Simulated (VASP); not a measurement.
Calculation: PBEsol GGA, VASP's PBE PAW potentials (set 64) (plane waves; VASP).

Input for VASP

KPOINTS:
```
Automatic mesh
0
Gamma
5 5 5
0 0 0
```

**POSCAR**
```
AlPd
1
    4.7577690000     0.0000000000     0.0000000000
    0.0000000000     4.7577690000     0.0000000000
    0.0000000000     0.0000000000     4.7577690000
Al Pd
4 4
Direct
  0.8444500000   0.8444500000   0.8444500000
  0.6555500000   0.1555500000   0.3444500000
  0.3444500000   0.6555500000   0.1555500000
  0.1555500000   0.3444500000   0.6555500000
  0.1482300000   0.1482300000   0.1482300000
  0.3517700000   0.8517700000   0.6482300000
  0.6482300000   0.3517700000   0.8517700000
  0.8517700000   0.6482300000   0.3517700000
```

### INCAR
```
SYSTEM = AlPd
PREC = Accurate
ENCUT = 300
EDIFF = 1E-6
NELM = 100
ALGO = Normal
LREAL = .FALSE.
LASPH = .TRUE.
ISMEAR = 0
SIGMA = 0.2
GGA = PS
LMAXMIX = 4
LWAVE = .FALSE.
LCHARG = .FALSE.
ISIF = 2
```

POTCAR, in this order: Al Pd (PBE.64 set). Program: vasp_std.

Output

**OUTCAR**
```
 ion  position               nearest neighbor table
   1  0.844  0.844  0.844-   5 2.50   6 2.52   7 2.52   8 2.52   6 2.59   7 2.59   8 2.59   3 2.94
                             4 2.94   2 2.94   2 2.94   4 2.94   3 2.94
   2  0.656  0.156  0.344-   6 2.50   5 2.52   7 2.52   8 2.52   8 2.59   5 2.59   7 2.59   1 2.94
                             1 2.94   3 2.94   3 2.94   4 2.94   4 2.94
   3  0.344  0.656  0.156-   7 2.50   6 2.52   5 2.52   8 2.52   8 2.59   5 2.59   6 2.59   1 2.94
                             4 2.94   2 2.94   2 2.94   4 2.94   1 2.94
   4  0.156  0.344  0.656-   8 2.50   6 2.52   7 2.52   5 2.52   6 2.59   7 2.59   5 2.59   1 2.94
                             3 2.94   2 2.94   1 2.94   2 2.94   3 2.94
   5  0.148  0.148  0.148-   1 2.50   2 2.52   3 2.52   4 2.52   2 2.59   3 2.59   4 2.59   6 2.93
                             7 2.93   8 2.93   6 2.93   8 2.93   7 2.93
   6  0.352  0.852  0.648-   2 2.50   1 2.52   3 2.52   4 2.52   4 2.59   1 2.59   3 2.59   8 2.93
                             5 2.93   5 2.93   7 2.93   7 2.93   8 2.93
   7  0.648  0.352  0.852-   3 2.50   2 2.52   1 2.52   4 2.52   4 2.59   1 2.59   2 2.59   8 2.93
                             5 2.93   8 2.93   6 2.93   6 2.93   5 2.93
   8  0.852  0.648  0.352-   4 2.50   2 2.52   3 2.52   1 2.52   2 2.59   3 2.59   1 2.59   7 2.93
                             5 2.93   7 2.93   5 2.93   6 2.93   6 2.93
  LATTYP: Found a simple cubic cell.
 ALAT       =     4.7577690000
 Subroutine PRICEL returns:
 Original cell was already a primitive cell.
 Subroutine GETGRP returns: Found 12 space group operations
The static configuration has the point symmetry C_3 .
 The point group associated with its full space group is T   .
The dynamic configuration has the point symmetry C_3 .
 Subroutine INISYM returns: Found 12 space group operations
 Subroutine IBZKPT returns following result:
 Found     11 irreducible k-points:

 Following reciprocal coordinates:
            Coordinates               Weight
  0.000000  0.000000  0.000000      1.000000
  0.200000  0.000000  0.000000      6.000000
  0.400000  0.000000  0.000000      6.000000
  0.200000  0.200000  0.000000     12.000000
  0.400000  0.200000  0.000000     12.000000
 -0.200000  0.400000  0.000000     12.000000
  0.400000  0.400000  0.000000     12.000000
  0.200000  0.200000  0.200000      8.000000
  0.400000  0.200000  0.200000     24.000000
...
```

File OSZICAR:
```
       N       E                     dE             d eps       ncg     rms          rms(c)
DAV:   1     0.180369168343E+03    0.18037E+03   -0.17594E+04   682   0.994E+02
DAV:   2    -0.429816786197E+02   -0.22335E+03   -0.21575E+03   759   0.242E+02
DAV:   3    -0.502314728909E+02   -0.72498E+01   -0.71881E+01   823   0.435E+01
DAV:   4    -0.503033453050E+02   -0.71872E-01   -0.71848E-01   738   0.464E+00
DAV:   5    -0.503045221213E+02   -0.11768E-02   -0.11766E-02   837   0.560E-01    0.194E+01
DAV:   6    -0.480137551233E+02    0.22908E+01   -0.18297E+01   731   0.305E+01    0.596E+00
DAV:   7    -0.476412316404E+02    0.37252E+00   -0.17624E+00   745   0.104E+01    0.405E+00
DAV:   8    -0.475370147284E+02    0.10422E+00   -0.10175E-01   815   0.184E+00    0.811E-01
DAV:   9    -0.475323557329E+02    0.46590E-02   -0.13154E-02   794   0.812E-01    0.344E-01
DAV:  10    -0.475322378598E+02    0.11787E-03   -0.11740E-03   808   0.222E-01    0.586E-02
DAV:  11    -0.475321765313E+02    0.61329E-04   -0.20586E-04   787   0.984E-02    0.370E-02
DAV:  12    -0.475321737613E+02    0.27699E-05   -0.11915E-05   808   0.226E-02    0.537E-03
DAV:  13    -0.475321728988E+02    0.86252E-06   -0.16478E-06   495   0.858E-03
   1 F= -.47532173E+02 E0= -.47513022E+02  d E =-.383026E-01
```

### OUTCAR
```
------------------------ aborting loop because EDIFF is reached ----------------------------------------
  FORCE on cell =-STRESS in cart. coord.  units (eV):
  Direction    XX          YY          ZZ          XY          YZ          ZX
  --------------------------------------------------------------------------------------
  Total        7.4740651      7.4740651      7.4740651     -0.0000000      0.0000000      0.0000000
  in kB      111.1878682    111.1878682    111.1878682     -0.0000000      0.0000000      0.0000000
  external PRESSURE =     111.1878682 kB  Pullay stress =       0.0000000 kB
  volume of cell :      107.70
      direct lattice vectors                 reciprocal lattice vectors
     4.757769000  0.000000000  0.000000000     0.210182546  0.000000000  0.000000000
     0.000000000  4.757769000  0.000000000     0.000000000  0.210182546  0.000000000
     0.000000000  0.000000000  4.757769000     0.000000000  0.000000000  0.210182546
 POSITION                                       TOTAL-FORCE (eV/Angst)
 -----------------------------------------------------------------------------------
      4.01770      4.01770      4.01770         0.022847      0.022847      0.022847
      3.11896      0.74007      1.63881        -0.022847     -0.022847      0.022847
      1.63881      3.11896      0.74007         0.022847     -0.022847     -0.022847
      0.74007      1.63881      3.11896        -0.022847      0.022847     -0.022847
      0.70524      0.70524      0.70524         0.013874      0.013874      0.013874
      1.67364      4.05252      3.08413        -0.013874     -0.013874      0.013874
      3.08413      1.67364      4.05252         0.013874     -0.013874     -0.013874
      4.05252      3.08413      1.67364        -0.013874      0.013874     -0.013874
 -----------------------------------------------------------------------------------
    total drift:                                0.000000      0.000000     -0.000000
  FREE ENERGIE OF THE ION-ELECTRON SYSTEM (eV)
  ---------------------------------------------------
  free  energy   TOTEN  =       -47.5321728988 eV

  energy  without entropy=      -47.4938702687  energy(sigma->0) =      -47.51302158
```
(Selected blocks of OUTCAR.)

File OUTCAR:
```
 val. band max:       10.8160891501   @ k =   0.4000   0.4000   0.4000

 cond. band min:      10.9495808790   @ k =   0.4000   0.4000   0.0000


 Fermi energy:        10.8864278976

 k-point     1 :       0.0000    0.0000    0.0000
  band No.  band energies     occupation
      1       0.2470      2.00000
      2       4.2066      2.00000
      3       4.2066      2.00000
      4       4.2066      2.00000
      5       5.6315      2.00000
      6       5.6315      2.00000
      7       5.6315      2.00000
      8       5.9716      2.00000
      9       5.9716      2.00000
     10       5.9716      2.00000
     11       6.2000      2.00000
     12       6.7003      2.00000
     13       6.7003      2.00000
     14       6.8709      2.00000
     15       6.8709      2.00000
     16       6.8709      2.00000
     17       7.6275      2.00000
     18       7.6275      2.00000
     19       7.6275      2.00000
     20       8.4629      2.00000
     21       8.4629      2.00000
     22       9.2358      2.00000
     23       9.2358      2.00000
     24       9.2358      2.00000
     25      10.5180      1.99081
     26      10.5180      1.99081
     27      10.5180      1.99081
     28      15.1550      0.00000
     29      15.1550      0.00000
     30      15.1607      0.00000
     31      15.1782      0.00000

 k-point     2 :       0.2000    0.0000    0.0000
  band No.  band energies     occupation
      1       0.5326      2.00000
      2       3.6096      2.00000
      3       4.2209      2.00000
      4       4.5017      2.00000
      5       5.2646      2.00000
      6       5.5909      2.00000
      7       5.8255      2.00000
      8       5.9124      2.00000
      9       5.9222      2.00000
     10       6.3233      2.00000
     11       6.3674      2.00000
     12       6.4577      2.00000
     13       6.4729      2.00000
     14       6.6356      2.00000
     15       6.8996      2.00000
     16       7.2561      2.00000
     17       7.4985      2.00000
...
```

At this cut-off the stress carries a Pulay error, which pulls relaxed volumes low.

The structure comes from a computed database's AlPd entry (P2_13), with the cell scaled down on purpose; how it stands against other phases isn't given here. The large positive pressure comes mainly from this compression and isn't PBEsol's result for the entry's own cell. Nothing was relaxed at this level. The crystal is a metal here: the "val. band max" and "cond. band min" are only the levels of this coarse mesh just below and above the Fermi energy, and their difference isn't a band gap.
